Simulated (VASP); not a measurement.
Space group Pm-3m (No. 221); a = 2.9181 Å, b = 2.9181 Å, c = 2.9181 Å, α = 90.00°, β = 90.00°, γ = 90.00°

| atom | site | symmetry | x | y | z |
|---|---|---|---|---|---|
| Zn | 1b | m-3m | 0.5000 | 0.5000 | 0.5000 |
| Cu | 1a | m-3m | 0.0000 | 0.0000 | 0.0000 |

All values below come from r2SCAN meta-GGA, VASP's PBE PAW potentials (set 64) (plane waves; VASP). Settings: 480 eV cut-off, 12×12×12 Γ-centred mesh, first-order Methfessel-Paxton smearing of 0.10 eV, potentials Zn Cu.

Each relaxation starts from this cell; other phases were not tried. The cell is not relaxed with r2SCAN, under which it is already at a pressure of 0.76 GPa. Changes from it are therefore smaller than the full response from zero pressure.

Task: The cell is relaxed at 2 GPa. What happens?

Result: The volume per atom goes from 12.42 to 12.31 Å³ (-0.9 %), and the cell becomes a = b = c = 2.909 Å, α = β = γ = 90.00°, space group Pm-3m.

Failed runs are left out, and for metals the shear rows, which the mesh's noise covers.

The compound is CuZn in the CsCl type structure. The electron count is odd and the run is not spin-polarised, which forces a metal.
